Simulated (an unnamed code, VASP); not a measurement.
# BN in two plane-wave programs, part 2 of 2

Wanted: the spread between two codes on one cell, functional and k mesh. The cell is taken from a series of runs on this material, whose earlier steps may have relaxed, scaled, displaced or heated it; both programs get it as it stands.

VASP 6.6.1 and the unnamed code.

So far: The starting structure; VASP: relaxation of cell and atoms, r2SCAN.

## Step 3: unnamed code: relaxation of cell and atoms, r2SCAN

Level of this step: the unnamed code beside VASP: Kohn-Sham DFT, plane waves, r2SCAN (unnamed code).

The unnamed code runs on its PAW soft_1 files.

The same cell, functional, mesh and smearing now go to the unnamed code.

Contents of input.yaml:

```yaml
crystal:
  lattice:
    - [2.55, 0.0, 0.0]
    - [-1.275, 2.20836478, 0.0]
    - [0.0, 0.0, 12.6]
  atoms:
    - { symbol: "N", position: [0.0, 0.0, 0.125] }
    - { symbol: "N", position: [0.33333333, 0.66666667, 0.29166667] }
    - { symbol: "N", position: [0.66666667, 0.33333333, 0.45833333] }
    - { symbol: "N", position: [0.0, 0.0, 0.625] }
    - { symbol: "N", position: [0.66666667, 0.33333333, 0.79166667] }
    - { symbol: "N", position: [0.33333333, 0.66666667, 0.95833333] }
    - { symbol: B, position: [0.0, 0.0, 0.0] }
    - { symbol: B, position: [0.33333333, 0.66666667, 0.16666667] }
    - { symbol: B, position: [0.66666667, 0.33333333, 0.33333333] }
    - { symbol: B, position: [0.0, 0.0, 0.5] }
    - { symbol: B, position: [0.66666667, 0.33333333, 0.66666667] }
    - { symbol: B, position: [0.33333333, 0.66666667, 0.83333333] }
kpoints:
  mp_grid: { grid: [13, 13, 3] }
scf:
  occupations: { method: fermi_dirac, width: 0.02 }
hamiltonian:
  xc: r2scan
  pseudopotentials: { kind: paw, paw: { folder: soft_1 } }
basis:
  ecutwfc: 600
output:
  forces: true
  stress: true
relax:
  f_tol: 0.005
  max_steps: 70
  cell: { stress_tol: 0.02, p_target: 0 }
```

Launch:

```bash
$ dft run input.yaml --threads 4 --pin off --max-ram 10240MiB --backend cpu --events-out ev --progress --plain --runs-dir out
```

Numbers of over 12 decimals in the logs are rounded to 6 here.

Output:

```text
Engine: dft, aarch64-unknown-linux-gnu
Pseudopotentials: kind: paw
Pseudopotential: N, paw, valence charge 5, recommended cutoff 500 eV (meta_gga), soft_1/N.paw
Pseudopotential: B, paw, valence charge 3, recommended cutoff 500 eV (meta_gga), soft_1/B.paw
Functional definition: r2SCAN
  parameter k0 = 0.174
  parameter k1 = 0.065
  parameter a1 = 4.9479
  exchange = r2scan_x(k0 = k0, k1 = k1, a1 = a1)
  correlation = r2scan_c
Crystal: 12 atoms, lattice volume = 70.955 Å³
Basis set: ecut = 600 eV, 2355 PW (Γ), exchange–correlation on 96×96×432 points (64 copies of the dense FFT grid, shifted against one another)
Bands: 36, of which v1, the nominal top of the filled ones, is band 24 counted from 1 (23 counted from 0)
Symmetry: 12 space group operations
Space group: P63mc (ITA 186), of the structure as read, at distance tolerance 4.1e-5 Å
k-points: 42 of 507 (time reversal used)
Non-local potential: N, projectors of the file, l = 0: 2, l = 1: 2, l = 2: 1
Non-local potential: B, projectors of the file, l = 0: 2, l = 1: 2, l = 2: 1
PAW form: soft (Blöchl's): semilocal exchange-correlation on the pseudo side does not see the compensation charge
PAW frozen core: N, regenerated for the run's functional (the file was generated under x = pbe(κ = 0.804, μ = 0.219515), c = pbe(β = 0.066725))
PAW frozen core: B, regenerated for the run's functional (the file was generated under x = pbe(κ = 0.804, μ = 0.219515), c = pbe(β = 0.066725))
PAW one-centre angular grid: N, 302 points (default); XC on 160 Gauss nodes
PAW one-centre angular grid: B, 302 points (default); XC on 223 of its mesh's 2233 points in the sphere
Initial density: superposition of atomic densities (chi_scale 0.1, normalization cell, long waves kept (reshape's long-wave potential 0.00 eV rms))
Initial wavefunctions: pseudopotential atomic-orbital guess
Functional: x = r2scan, c = r2scan; τ floored in thin density (d = 2e-4 eV/Å³)
SCF iter   1: F=—  HF=-3265.493699 eV  |F-HF|=—  |Δ(HF+E_count)|=         —  Δρ=1.44e-1  dr2=1.20e1  dr2_τ=2.91e0  ethr=3.10e-3  ⟨swp⟩=6.6  Hψ=7035  notcnv=0  defer=21
preconditioner: auto → none  [insulator: Δε(μ)=6.661 eV  Ē_g=19.354 eV  σ=0.020 eV  W_gap=1.00  n_scr=10 (ndim 8)  ℏωp=30.5 eV  f_vac=0.000  D(μ)=0.00/eV (n_scr^D=0)  ε∞_Penn≈3.5]
SCF iter   2: F=—  HF=-3263.796652 eV  |F-HF|=—  |Δ(HF+E_count)|=    1.70e0  Δρ=6.06e-2  dr2=1.28e0  dr2_τ=3.44e-1  ethr=3.10e-3  ⟨swp⟩=3.0  Hψ=3261  notcnv=0  defer=290
SCF iter   3: F=—  HF=-3263.956091 eV  |F-HF|=—  |Δ(HF+E_count)|=   1.59e-1  Δρ=2.53e-2  dr2=2.38e-1  dr2_τ=1.65e-2  ethr=2.67e-3  ⟨swp⟩=3.0  Hψ=2423  notcnv=0  defer=164
automatic band count: iteration 3 solves 33 bands in place of 36: the levels show a gap, and the empty bands left out lie too high to hold charge; the band table lists the bands solved (type scf.n_extra_bands for more)
SCF iter   4: F=—  HF=-3263.994584 eV  |F-HF|=—  |Δ(HF+E_count)|=   3.85e-2  Δρ=1.82e-3  dr2=1.01e-3  dr2_τ=1.47e-4  ethr=4.96e-4  ⟨swp⟩=3.0  Hψ=2445  notcnv=0  defer=164
SCF iter   5: F=—  HF=-3263.995126 eV  |F-HF|=—  |Δ(HF+E_count)|=   5.42e-4  Δρ=4.99e-4  dr2=2.68e-4  dr2_τ=1.51e-5  ethr=2.11e-6  ⟨swp⟩=2.1  Hψ=2195  notcnv=0  defer=164
SCF iter   6: F=—  HF=-3263.995064 eV  |F-HF|=—  |Δ(HF+E_count)|=   6.21e-5  Δρ=1.66e-4  dr2=1.52e-5  dr2_τ=1.14e-6  ethr=5.59e-7  ⟨swp⟩=2.0  Hψ=1932  notcnv=0  defer=164
SCF iter   7: F=—  HF=-3263.995067 eV  |F-HF|=—  |Δ(HF+E_count)|=   3.02e-6  Δρ=4.35e-5  dr2=4.37e-7  dr2_τ=7.51e-8  ethr=3.17e-8  ⟨swp⟩=2.5  Hψ=2248  notcnv=0  defer=164
SCF iter   8: F=-3263.995068 eV  HF=-3263.995068 eV  |F-HF|=7.01e-8  |Δ(HF+E_count)|=   6.00e-7  Δρ=1.69e-5  dr2=6.03e-8  dr2_τ=1.01e-8  ethr=2.08e-10  ⟨swp⟩=4.5  Hψ=4698  notcnv=0
SCF 1 converged in 8 iterations: F = -3263.995068 eV  dr2 = 6.03e-8
  greatest PAW one-centre occupation: 0.800 electrons in one spin orbital (limit 2), on the N atom at site 3 (counted from 0), in its partial waves of l = 0
relax step   1: F+E_penalty+E_count = -3263.99506766 eV  Δ(F+E_penalty+E_count) = +0.000e0 eV  max|allowed force component| = 1.882e-1 eV/Å  Δτ_max = 0.0000 Å  P = -2.191 GPa  Ω = 70.955 Å³  (8 SCF iters, dr2 threshold 1.00e-7 eV, accepted)
[...]
relax step   3: F+E_penalty+E_count = -3264.00343536 eV  Δ(F+E_penalty+E_count) = -1.510e-3 eV  max|allowed force component| = 6.405e-2 eV/Å  Δτ_max = 0.0024 Å  P = -0.100 GPa  Ω = 70.570 Å³  energy of the carried Pulay correction = +2.058e-4 eV  (5 SCF iters, dr2 threshold 1.20e-6 eV, accepted)
[...]
relax step   4: F+E_penalty+E_count = -3264.00368586 eV  Δ(F+E_penalty+E_count) = -2.505e-4 eV  max|allowed force component| = 1.876e-3 eV/Å  Δτ_max = 0.0013 Å  P = -0.009 GPa  Ω = 70.552 Å³  energy of the carried Pulay correction = +2.152e-4 eV  (4 SCF iters, dr2 threshold 2.81e-7 eV, accepted)
[...]
relax step   5: F+E_penalty+E_count = -3264.00368713 eV  Δ(F+E_penalty+E_count) = -1.270e-6 eV  max|allowed force component| = 2.300e-4 eV/Å  Δτ_max = 0.0000 Å  P = -0.000 GPa  Ω = 70.551 Å³  energy of the carried Pulay correction = +2.160e-4 eV  (4 SCF iters, dr2 threshold 1.31e-9 eV, accepted)
[...]
relax step   6: F+E_penalty+E_count = -3264.00345358 eV  Δ(F+E_penalty+E_count) = +2.336e-4 eV  max|allowed force component| = 2.023e-4 eV/Å  Δτ_max = 0.0000 Å  P = -0.001 GPa  Ω = 70.551 Å³  stress off target by 4.02e-3 GPa  SCF on the basis re-selected at this cell (its energy is not comparable with the rows above)  (4 SCF iters)
basis re-selected at this cell: Δ(F+E_penalty+E_count) = +2.336e-4 eV, ΔP = -0.000 GPa vs the last step (what re-selecting the basis moved, of the pressure what is left beyond the Pulay correction that the steps carried, after the strain that the cell walked since its last selection, with what the two solves' SCF thresholds leave and, on support functions, any second-order correction that the steps lacked; it is no m [...]
SCF converged after 4 iterations
Free energy (F): -3264.003454 eV
Harris-Foulkes:  -3264.003454 eV  (|F-HF|=7.28e-12)
Internal energy: -3264.003454 eV  (E = F + TS)
E sigma→0 (E₀):  -3264.003454 eV
Fermi energy:    14.010260 eV
--- Per-component energies (eV) ---
  E_band       = 133.325541
  E_kinetic    = 1105.392382
  E_local      = -952.630827  (includes V_loc(G=0)·N_el)
  E_nonlocal   = 249.641332
  E_hartree    = 297.513582
  E_xc         = -552.091224
  E_vxc        = -760.073456  (∫ρ·V_xc dr)
  E_paw        = -1259.023590  (= ΣΔE_a)
  E_vpaw       = -145.483133  (= ΣTr[D̂ρ^β])
  E_aug_tail   = 0.000154  (compensation charges beyond the density's cutoff)
  E_vtau       = 41.451888  (kinetic-family band-sum trace: ∫τ·v_τ [+ j·A + Jᵃ·Aᵃ] dr)
  E_ewald      = -2152.517220
  E_core_change = -0.288042  (= ΣΔE_core)
  E_smearing   = -0.000000  (= −TS)
  E_closure    = 0.000000  (closes the sum)
  Σ components = -3264.003454   (vs F -3264.003454, Δ=0.00e0)
--- Forces (eV/Å), atoms counted from 1 ---
  atom   1  N      0.00000000     0.00000000     0.00001048
  atom   2  N      0.00000000    -0.00000000    -0.00021154
  atom   3  N     -0.00000000    -0.00000000    -0.00012890
  atom   4  N     -0.00000000    -0.00000000     0.00001048
  atom   5  N     -0.00000000     0.00000000    -0.00021154
  atom   6  N     -0.00000000     0.00000000    -0.00012890
  atom   7  B     -0.00000000    -0.00000000    -0.00003374
  atom   8  B      0.00000000     0.00000000     0.00011856
  atom   9  B      0.00000000     0.00000000     0.00018987
  atom  10  B     -0.00000000     0.00000000    -0.00003374
  atom  11  B      0.00000000    -0.00000000     0.00011856
  atom  12  B      0.00000000    -0.00000000     0.00018987
  max |Σ_I F_I| component: 1.11e-4 eV/Å
--- Stress (GPa, compression-positive) ---
        0.000935      -0.000000       0.000000
        0.000000       0.000935      -0.000000
        0.000000      -0.000000      -0.004022
  P = ⅓ Tr σ = -0.0007 GPa (-0.007 kbar)
--- Relaxed structure (5 steps of the walk, 5 accepted, 1 SCFs on fresh bases) ---
  F+E_penalty+E_count = -3264.00345358 eV   max|allowed force component| = 2.023e-4 eV/Å   (the final SCF, on the basis selected at the relaxed cell)
  cell:  # Å, volume = 70.5509 Å³
    - [2.548779, 0.0, 0]
    - [-1.274389, 2.207307, 0]
    - [0, 0, 12.540294]
  atoms:
    - { symbol: N, position: [0, 0, 0.125385] }
    - { symbol: N, position: [0.333333, 0.666667, 0.291709] }
    - { symbol: N, position: [0.666667, 0.333333, 0.457859] }
    - { symbol: N, position: [0, 0, 0.625385] }
    - { symbol: N, position: [0.666667, 0.333333, 0.791709] }
    - { symbol: N, position: [0.333333, 0.666667, 0.957859] }
    - { symbol: B, position: [0, 0, -0.000285033] }
    - { symbol: B, position: [0.333333, 0.666667, 0.167112] }
    - { symbol: B, position: [0.666667, 0.333333, 0.333220] }
    - { symbol: B, position: [0, 0, 0.499715] }
    - { symbol: B, position: [0.666667, 0.333333, 0.667112] }
    - { symbol: B, position: [0.333333, 0.666667, 0.833220] }
```

Together with a second run for the bands and any earlier pass of the relaxation (not shown), it took 47 s on 4 threads of Arm Neoverse V1, shared host.

## Step 4: Comparison

Known differences besides the potentials themselves: VASP keeps PBE cores, the unnamed code makes them for the functional; the cutoff is 600 eV in the unnamed code and 660 eV in VASP; the unnamed code adds a Pulay correction to the stress that steers its cell, VASP none. Total energies have different zeros and are not compared.

The two programs side by side:

| quantity | unnamed code | VASP | difference |
| --- | --- | --- | --- |
| volume (Å³) | 70.55 | 70.82 | -0.38 % |
| edge a after relaxation, in the typed setting (Å) | 2.549 | 2.552 | -0.13 % |
| edge c after relaxation, in the typed setting (Å) | 12.540 | 12.556 | -0.12 % |

## Step 5: What came out

```yaml
difference_in_volume_relaxation_of_cell_and_atoms_r2scan: -0.38 %
```

The difference in volume is -0.38 % (relaxation of cell and atoms, r2SCAN), within the 1.2 % picked in this series as the mark of a large difference, as far as the stopping tolerances let one tell. VASP runs on this material, other cells and data sets included, that failed, so that no pair exists: relaxation of cell and atoms, r2SCAN (timeout). How closely two codes agree says nothing of how well the functional describes the real material.

[Lines on the potential files, build, host, timing and source positions are cut from VASP's logs without a mark.]

[Logs are printed without paths, hosts, clocks, repeated set-up lines and the standing remarks that a program may print on its own settings, such as how far it seeks lower states.]

[Hosts, paths, dates, database ids (printed as entryN), source tags and the programs' standing remarks are cut or masked in the printed files.]

[VASP runs that did not converge can be left out without a line of their own.]
